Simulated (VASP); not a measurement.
# A VASP study of LiH (r2SCAN + rVV10): structure first, properties next

What structure does LiH take at this level, and what are its properties? The steps: relaxing cell and atoms (r2SCAN + rVV10), second relaxation, density, ELF and potential (r2SCAN + rVV10), bands along the symmetry lines (r2SCAN + rVV10), density of states (r2SCAN + rVV10), volume scan with r2SCAN + rVV10, fit for r2SCAN + rVV10, field gradients at the nuclei (r2SCAN + rVV10) and a single point (r2SCAN + rVV10), changed input. The start is a cell from a database of measured crystal structures.

Method: r2SCAN with rVV10; plane waves and PAW (Li_sv, H), in VASP 6.6.1.

The database entry behind the starting cell differs from later determinations by our own check (the deuteride, about 0.2 % short), so it need not match the best structure at ambient conditions.

## (1) Starting point

Before any relaxation, the start is as follows. The structure is cubic, space group Fm-3m (No. 225). Conventional cell: a = 4.074 Å, b = 4.074 Å, c = 4.074 Å, α = 90.00°, β = 90.00°, γ = 90.00°. Li has 6 H at 2.04 Å nearest. Nearest to H lie 6 Li at 2.04 Å. Farther neighbours are not listed.

As a file:

```cif
data_structure
_symmetry_space_group_name_H-M 'P 1'
_symmetry_Int_Tables_number 1
_cell_length_a 2.8804
_cell_length_b 2.8804
_cell_length_c 2.8804
_cell_angle_alpha 60.000
_cell_angle_beta 60.000
_cell_angle_gamma 60.000
_cell_volume 16.90
loop_
_atom_site_label
_atom_site_type_symbol
_atom_site_fract_x
_atom_site_fract_y
_atom_site_fract_z
_atom_site_occupancy
Li1 Li 0.00000 0.00000 0.00000 1
H2 H 0.50000 0.50000 0.50000 1
```

## (2) Relaxing cell and atoms (r2SCAN + rVV10)

The start need not lie at this functional's minimum. ISIF = 3 frees volume, shape and positions, and EDIFFG sets the threshold on forces and stress at which the search stops. r2SCAN adds the kinetic-energy density, costs more than a GGA and is run with LASPH. LUSE_VDW switches on a nonlocal correlation term for dispersion.

File INCAR:

```
SYSTEM = LiH
PREC = Accurate
ENCUT = 650
EDIFF = 1E-06
NELM = 100
ISMEAR = 0
SIGMA = 0.05
LREAL = .FALSE.
ALGO = Normal
METAGGA = R2SCAN
LUSE_VDW = .TRUE.
IVDW_NL = 2
BPARAM = 11.95
CPARAM = 0.0093
LASPH = .TRUE.
NBANDS = 8
LORBIT = 11
LWAVE = .FALSE.
LCHARG = .FALSE.
KPAR = 2
IBRION = 2
NSW = 60
ISIF = 3
EDIFFG = -0.01
```

File POSCAR:

```
LiH
1.0
    0.0000000000      2.0367500000      2.0367500000
    2.0367500000      0.0000000000      2.0367500000
    2.0367500000      2.0367500000      0.0000000000
Li H
1 1
Direct
    0.0000000000      0.0000000000      0.0000000000
    0.5000000000      0.5000000000      0.5000000000
```

File KPOINTS:

```
Automatic mesh
0
Gamma
9 9 9
0 0 0
```

PAW data sets: Li_sv and H (PBE family, release 64).

Command:

```
$ mpirun -np 2 vasp_std
```

Log:

```text
[banner, memory and clock lines left out]
running    2 mpi-ranks, on    1 nodes
 distrk:  each k-point on    1 cores,    2 groups
 distr:  one band on    1 cores,    1 groups

 POSCAR found type information on POSCAR LiH
 POSCAR found :  2 types and       2 ions
|                                                                             |
|               ----> ADVICE to this user running VASP <----                  |
|                                                                             |
|     You have switched on vdW-DFT.                                           |
|     This routine was written and supplied by Jiri Klimes. We recommend      |
|     that you carefully read and cite the following publications:            |
|       J. Klimes, D.R. Bowler, A. Michelides                                 |
|          J. Phys.: Cond Matt. 22 022201 (2010)                              |
|       J. Klimes, D.R. Bowler, A. Michelides                                 |
|          Phys. Rev. B. 83, 195131 (2011)                                    |
|     and references therein.                                                 |
|                                                                             |

|                                                                             |
|               ----> ADVICE to this user running VASP <----                  |
|                                                                             |
|     You enforced a specific xc type in the INCAR file but a different       |
|     [... a line on the potential file left out ...]
|     I HOPE YOU KNOW WHAT YOU ARE DOING!                                     |
|                                                                             |

 LDA part: xc-table for (None), standard interpolation
 POSCAR, INCAR and KPOINTS ok, starting setup
 FFT: planning ... GRIDC
 FFT: planning ... GRID_SOFT
 FFT: planning ... GRID
 WAVECAR not read
 entering main loop
       N       E                     dE             d eps       ncg     rms          rms(c)
Total rVV10 correction in eV:      0.0938655     4.0000000
Total rVV10 correction in eV:      0.0938655     4.0000000
DAV:   1    -0.327859777691E+01   -0.32786E+01   -0.17376E+03   568   0.537E+02
DAV:   2    -0.723184406625E+01   -0.39532E+01   -0.39532E+01   760   0.516E+01
DAV:   3    -0.728931171939E+01   -0.57468E-01   -0.57468E-01   688   0.621E+00
DAV:   4    -0.729005876916E+01   -0.74705E-03   -0.74705E-03   888   0.471E-01
DAV:   5    -0.729005962692E+01   -0.85776E-06   -0.85776E-06   688   0.143E-02    0.269E+00
Total rVV10 correction in eV:      0.0989229     3.9999999
Total rVV10 correction in eV:      0.0989229     3.9999999
DAV:   6    -0.676977764993E+01    0.52028E+00   -0.18661E-01   808   0.315E+00    0.159E+00
Total rVV10 correction in eV:      0.1081317     3.9999999
Total rVV10 correction in eV:      0.1081317     3.9999999
DAV:   7    -0.670711864217E+01    0.62659E-01   -0.21786E-01   560   0.228E+00    0.293E-01
Total rVV10 correction in eV:      0.1069325     3.9999999
Total rVV10 correction in eV:      0.1069325     3.9999999
DAV:   8    -0.670757971085E+01   -0.46107E-03   -0.83143E-03   608   0.726E-01    0.121E-01
Total rVV10 correction in eV:      0.1077987     3.9999999
Total rVV10 correction in eV:      0.1077987     3.9999999
DAV:   9    -0.670797138648E+01   -0.39168E-03   -0.13279E-03   776   0.310E-01    0.282E-02
Total rVV10 correction in eV:      0.1075953     3.9999999
Total rVV10 correction in eV:      0.1075953     3.9999999
DAV:  10    -0.670797210355E+01   -0.71707E-06   -0.79776E-05   680   0.702E-02    0.331E-03
Total rVV10 correction in eV:      0.1076061     3.9999999
Total rVV10 correction in eV:      0.1076061     3.9999999
DAV:  11    -0.670797358712E+01   -0.14836E-05   -0.29204E-06   800   0.173E-02    0.537E-04
Total rVV10 correction in eV:      0.1076080     3.9999999
Total rVV10 correction in eV:      0.1076080     3.9999999
DAV:  12    -0.670797389170E+01   -0.30458E-06   -0.70145E-08   544   0.240E-03
Total rVV10 correction in eV:      0.1076090     3.9999999
Total rVV10 correction in eV:      0.1076090     3.9999999
   1 F= -.67079739E+01 E0= -.67079739E+01  d E =-.670797E+01
 curvature:   0.00 expect dE= 0.000E+00 dE for cont linesearch  0.000E+00
 trial: gam= 0.00000 g(F)=  0.876E-65 g(S)=  0.373E-02 ort = 0.000E+00 (trialstep = 0.100E+01)
 search vector abs. value=  0.373E-02
 bond charge predicted
       N       E                     dE             d eps       ncg     rms          rms(c)
Total rVV10 correction in eV:      0.1076839     3.9999999
Total rVV10 correction in eV:      0.1076839     3.9999999
DAV:   1    -0.671189623091E+01   -0.39226E-02   -0.20411E-02   616   0.111E+00    0.287E-01
Total rVV10 correction in eV:      0.1074691     3.9999996
Total rVV10 correction in eV:      0.1074691     3.9999996
DAV:   2    -0.671137791021E+01    0.51832E-03   -0.22021E-03   616   0.409E-01    0.189E-01
Total rVV10 correction in eV:      0.1072146     3.9999996
Total rVV10 correction in eV:      0.1072146     3.9999996
DAV:   3    -0.671114987881E+01    0.22803E-03   -0.21980E-04   816   0.114E-01    0.251E-02
Total rVV10 correction in eV:      0.1072391     3.9999996
Total rVV10 correction in eV:      0.1072391     3.9999996
DAV:   4    -0.671113790671E+01    0.11972E-04   -0.15565E-05   640   0.358E-02    0.214E-03
Total rVV10 correction in eV:      0.1072352     3.9999996
Total rVV10 correction in eV:      0.1072352     3.9999996
DAV:   5    -0.671113888125E+01   -0.97454E-06   -0.11076E-06   648   0.109E-02
Total rVV10 correction in eV:      0.1072325     3.9999996
Total rVV10 correction in eV:      0.1072325     3.9999996
   2 F= -.67111389E+01 E0= -.67111389E+01  d E =-.316499E-02
[...]
3 F= -.67151952E+01 E0= -.67151952E+01  d E =-.722133E-02
 curvature:  -1.66 expect dE=-0.210E-03 dE for cont linesearch -0.210E-03
 ZBRENT: extrapolating
 opt :   4.1561  next Energy=    -6.715479 (dE=-0.751E-02)
 bond charge predicted
       N       E                     dE             d eps       ncg     rms          rms(c)
Total rVV10 correction in eV:      0.1064450     3.9999996
Total rVV10 correction in eV:      0.1064450     3.9999996
DAV:   1    -0.671597297782E+01   -0.77677E-03   -0.15095E-02   616   0.949E-01    0.246E-01
Total rVV10 correction in eV:      0.1062645     3.9999997
Total rVV10 correction in eV:      0.1062645     3.9999997
DAV:   2    -0.671554573408E+01    0.42724E-03   -0.12223E-03   592   0.326E-01    0.157E-01
Total rVV10 correction in eV:      0.1060608     3.9999997
Total rVV10 correction in eV:      0.1060608     3.9999997
DAV:   3    -0.671539183800E+01    0.15390E-03   -0.15358E-04   808   0.100E-01    0.161E-02
Total rVV10 correction in eV:      0.1060741     3.9999997
Total rVV10 correction in eV:      0.1060741     3.9999997
DAV:   4    -0.671538712254E+01    0.47155E-05   -0.78879E-06   632   0.280E-02    0.183E-03
Total rVV10 correction in eV:      0.1060716     3.9999997
Total rVV10 correction in eV:      0.1060716     3.9999997
DAV:   5    -0.671538563901E+01    0.14835E-05   -0.14146E-06   600   0.123E-02    0.582E-04
Total rVV10 correction in eV:      0.1060693     3.9999997
Total rVV10 correction in eV:      0.1060693     3.9999997
DAV:   6    -0.671538562872E+01    0.10287E-07   -0.38265E-08   360   0.235E-03
Total rVV10 correction in eV:      0.1060684     3.9999997
Total rVV10 correction in eV:      0.1060684     3.9999997
   4 F= -.67153856E+01 E0= -.67153856E+01  d E =-.741174E-02
 curvature:  -2.26 expect dE=-0.195E-04 dE for cont linesearch -0.195E-04
 trial: gam= 0.00000 g(F)=  0.537E-59 g(S)=  0.864E-05 ort =-0.180E-03 (trialstep = 0.163E+01)
 search vector abs. value=  0.864E-05
 reached required accuracy - stopping structural energy minimisation
```

Wall time 84 s (2 MPI ranks of AMD EPYC 7R43, shared host); peak memory 0.34 GiB.

Lines that name or quote the potential files are left out of all logs, and their timing lines are given in words.

Parts of OUTCAR (step 2):

```text
ion  position               nearest neighbor table
   1  0.000  0.000  0.000-
   2  0.500  0.500  0.500-

  LATTYP: Found a face centered cubic cell.
 ALAT       =     4.0735000000

 Subroutine GETGRP returns: Found 48 space group operations
 (whereof 48 operations were pure point group operations)

The static configuration has the point symmetry O_h .

 Found     35 irreducible k-points:

   k-points           NKPTS =     35   k-points in BZ     NKDIM =     35   number of bands    NBANDS=      8

   dimension x,y,z NGX =    24 NGY =   24 NGZ =   24
   dimension x,y,z NGXF=    48 NGYF=   48 NGZF=   48

   ENCUT  =  650.0 eV  47.77 Ry    6.91 a.u.   5.99  5.99  5.99*2*pi/ulx,y,z

   NELECT =       4.0000    total number of electrons

 k-points in reciprocal lattice and weights: Automatic mesh
   0.00000000  0.00000000  0.00000000       0.001
   0.11111111  0.00000000  0.00000000       0.011
   0.22222222  0.00000000  0.00000000       0.011
   0.33333333  0.00000000  0.00000000       0.011
   0.44444444  0.00000000  0.00000000       0.011
   0.11111111  0.11111111  0.00000000       0.008
   0.22222222  0.11111111  0.00000000       0.033
   0.33333333  0.11111111  0.00000000       0.033
   0.44444444  0.11111111  0.00000000       0.033
[...]
-0.33333333  0.44444444  0.11111111       0.033
  -0.33333333  0.44444444  0.22222222       0.033

 average (electrostatic) potential at core
       1 -67.5312       2 -35.6553

 E-fermi :   0.2613

 k-point     1 :       0.0000    0.0000    0.0000
  band No.  band energies     occupation
      1     -45.7559      2.00000
      2      -5.6277      2.00000
      3      17.8109      0.00000
      4      19.5099      0.00000
      5      19.5099      0.00000
      6      19.5104      0.00000
      7      23.9559      0.00000
    ...

 k-point     2 :       0.1111    0.0000    0.0000
  band No.  band energies     occupation
      1     -45.7503      2.00000
      2      -5.4048      2.00000
      3      15.6041      0.00000
      4      18.3542      0.00000
      5      18.9648      0.00000
      6      18.9652      0.00000
      7      23.7946      0.00000
    ...

 k-point     3 :       0.2222    0.0000    0.0000
  band No.  band energies     occupation
      1     -45.7359      2.00000
      2      -4.7580      2.00000
      3      11.5824      0.00000
      4      16.8803      0.00000
      5      18.2333      0.00000
      6      18.2336      0.00000
      7      24.2032      0.00000
    ...

  Total        0.0109259      0.0109259      0.0109259     -0.0000000      0.0000000      0.0000000
  in kB        1.1100180      1.1100180      1.1100180     -0.0000000      0.0000000      0.0000000
  external PRESSURE =       1.1100180 kB  Pullay stress =       0.0000000 kB

  energy-cutoff  :      650.00
  volume of cell :       15.77
      direct lattice vectors                 reciprocal lattice vectors
     0.000000000  1.990381925  1.990381925    -0.251208069  0.251208069  0.251208069
     1.990381925  0.000000000  1.990381925     0.251208069 -0.251208069  0.251208069
     1.990381925  1.990381925  0.000000000     0.251208069  0.251208069 -0.251208069

 POSITION                                       TOTAL-FORCE (eV/Angst)
 -----------------------------------------------------------------------------------
      1.99038      3.98076      1.99038         0.000000      0.000000     -0.000000
      1.99038      1.99038      1.99038        -0.000000     -0.000000      0.000000
 -----------------------------------------------------------------------------------
    total drift:                               -0.000000     -0.000000      0.000000

  FREE ENERGIE OF THE ION-ELECTRON SYSTEM (eV)
  ---------------------------------------------------
  free  energy   TOTEN  =        -6.7153856287 eV

  energy  without entropy=       -6.7153856287  energy(sigma->0) =       -6.71538563

 reached required accuracy - stopping structural energy minimisation

 total charge
# of ion       s       p       d       tot
------------------------------------------
    1        2.018   0.019   0.000   2.037
    2        0.557   0.002   0.000   0.559
--------------------------------------------------
tot          2.575   0.021   0.000   2.596

[... 3 further parts left out ...]
```

CONTCAR:

```
LiH
   1.00000000000000
     0.0000000000000000    1.9903819245972274    1.9903819245972274
     1.9903819245972274    0.0000000000000000    1.9903819245972274
     1.9903819245972274    1.9903819245972274    0.0000000000000000
  Li              H
     1     1
Direct
     1.0000000000000000    0.0000000000000000    1.0000000000000000
     0.5000000000000000    0.5000000000000000    0.5000000000000000
```

The gap is read on the k-mesh alone, so it is an upper bound where the band edges lie off the mesh. The PAW data sets were made with PBE, which is usual practice but a small mismatch for other functionals. The run keeps the 48 symmetry operations of its start, so it cannot find a distortion of lower symmetry.

The steps of the relaxation:

| step | energy less that of the first step (eV) | largest force (eV/Å) | pressure (GPa) | volume (Å³) |
| --- | --- | --- | --- | --- |
| 1 | 0.0000 | 0.0000 | -2.15 | 16.90 |
| 2 | -0.0032 | 0.0000 | -1.53 | 16.62 |
| 3 | -0.0072 | 0.0000 | -0.42 | 15.99 |
| 4 | -0.0074 | 0.0000 | 0.11 | 15.77 |

| conventional cell, symmetrised | before | after | change |
| --- | --- | --- | --- |
| a (Å) | 4.074 | 3.981 | -2.3 % |
| b (Å) | 4.074 | 3.981 | -2.3 % |
| c (Å) | 4.074 | 3.981 | -2.3 % |
| volume (Å³/atom) | 8.45 | 7.89 | -6.7 % |

Final coordinates:

```cif
data_structure
_symmetry_space_group_name_H-M 'P 1'
_symmetry_Int_Tables_number 1
_cell_length_a 2.8148
_cell_length_b 2.8148
_cell_length_c 2.8148
_cell_angle_alpha 60.000
_cell_angle_beta 60.000
_cell_angle_gamma 60.000
_cell_volume 15.77
loop_
_atom_site_label
_atom_site_type_symbol
_atom_site_fract_x
_atom_site_fract_y
_atom_site_fract_z
_atom_site_occupancy
Li1 Li 0.00000 0.00000 0.00000 1
H2 H 0.50000 0.50000 0.50000 1
```

This step gave:

* electrons: 4
* bands: 8
* irreducible k-points: 35
* symmetry operations: 48
* free energy (TOTEN): -6.715 eV
* Fermi energy: 0.2613 eV
* pressure: 0.1110 GPa
* metallic: no
* valence top at k: -0.4444, 0.4444, 0
* conduction bottom at k: -0.4444, 0.4444, 0
* least direct gap at k: -0.4444, 0.4444, 0
* SCF cycles over all ionic steps: 30
* gap on the k-mesh: 3.843 eV
* least direct gap on the k-mesh: 3.843 eV

It ends with forces that vanish by symmetry and a pressure of 0.11 GPa. The volume lies -6.7 % from that of the database's start, which holds the thermal and zero-point expansion of its experiment.

[end of part 1 of 5]

[Lines on the potential files, build, host, timing and source positions are cut from VASP's logs without a mark.]

[Logs are printed without paths, hosts, clocks, repeated set-up lines and the standing remarks that a program may print on its own settings, such as how far it seeks lower states.]

[Hosts, paths, dates, database ids (printed as entryN), source tags and the programs' standing remarks are cut or masked in the printed files.]

[A measured line is paired with the nearest computed mode of its activity, which favours agreement.]

[In band tables of VASP the shares of atoms and orbitals are scaled to a sum of 1 inside the atoms' spheres.]
